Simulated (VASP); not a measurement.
Here is the system:

```yaml
crystal:
  lattice:
    - [3.86779, 0.00000, 0.00000]
    - [0.00000, 3.86779, 0.00000]
    - [0.00000, 0.00000, 5.05264]
  atoms:
    - { symbol: Sn, position: [0.50000, 0.00000, 0.76982] }
    - { symbol: Sn, position: [0.00000, 0.50000, 0.23018] }
    - { symbol: O, position: [0.50000, 0.50000, 0.00000] }
    - { symbol: O, position: [0.00000, 0.00000, 0.00000] }
```

All values below come from PBE GGA, VASP's PBE PAW potentials (set 64) (plane waves; VASP). Numerical set-up: 600 eV cut-off, 6×6×4 Γ-centred mesh, Gaussian smearing of 0.050 eV, potentials Sn_d O.

Without a dispersion term in the relaxation, distances and binding between the weakly bound layers, chains or molecules are unreliable, and so is what depends on them. Unless said otherwise, spin-orbit coupling is left out, though it shifts the bands of the heavy elements here.

Each row applies one change to this cell, which was relaxed at other settings and keeps the small stress of the first row; at a fixed cut-off the stress holds a Pulay part, so it need not integrate to ΔE exactly. Stress is in GPa, positive when the cell is compressed; gaps are those on the k-mesh, and 0.00 means metallic.

| change | ΔE (meV/atom) | σxx | σyy | σzz | largest shear component, with its sign (GPa) | largest force (eV/Å) | gap (eV) |
|---|---|---|---|---|---|---|---|
| none | 0.0 | -0.04 | -0.04 | -0.08 | 0.00 | 0.000 | 0.46 |
| shear strain γ_xy = -2.0 % | 1.7 | -0.02 | -0.02 | -0.07 | 1.48 | 0.000 | 0.44 |
| shear strain γ_xz = -4.0 % with the ions relaxed | 1.8 | 0.03 | 0.06 | 0.02 | 0.76 | 0.005 | 0.48 |
| atom 1 (Sn) moved by 0.075 Å along y | [?] | [?] | [?] | [?] | [?] | [?] | [?] |
| biaxial strain of -1.5 % in the yz plane with the ions relaxed | 2.2 | 1.31 | 1.47 | 0.46 | 0.00 | 0.004 | 0.24 |
| isotropic strain of -3.0 % | [?] | [?] | [?] | [?] | [?] | [?] | [?] |
| atom 1 (Sn) moved by 0.025 Å along y | 0.3 | -0.04 | -0.01 | -0.06 | 0.27 | 0.101 | 0.46 |
| biaxial strain of +4.0 % in the xz plane | 27.5 | -5.85 | -4.60 | -5.27 | 0.00 | 1.015 | 0.65 |
| shear strain γ_xz = +1.0 % | 0.2 | -0.02 | -0.03 | -0.07 | -0.42 | 0.052 | 0.46 |

**Question.** Complete the blanks.

**Answer.** 
- isotropic strain of -3.0 %, ΔE (meV/atom): 45.4
- isotropic strain of -3.0 %, σxx: 10.02
- isotropic strain of -3.0 %, σyy: 10.02
- isotropic strain of -3.0 %, σzz: 7.58
- isotropic strain of -3.0 %, largest shear component, with its sign (GPa): 0.00
- isotropic strain of -3.0 %, largest force (eV/Å): 1.352
- isotropic strain of -3.0 %, gap (eV): 0.14
- atom 1 (Sn) moved by 0.075 Å along y, ΔE (meV/atom): 2.9
- atom 1 (Sn) moved by 0.075 Å along y, σxx: -0.03
- atom 1 (Sn) moved by 0.075 Å along y, σyy: 0.22
- atom 1 (Sn) moved by 0.075 Å along y, σzz: 0.03
- atom 1 (Sn) moved by 0.075 Å along y, largest shear component, with its sign (GPa): 0.84
- atom 1 (Sn) moved by 0.075 Å along y, largest force (eV/Å): 0.314
- atom 1 (Sn) moved by 0.075 Å along y, gap (eV): 0.46

Failed runs are left out, and for metals the shear rows, which the mesh's noise covers.

The compound is SnO in the litharge structure.
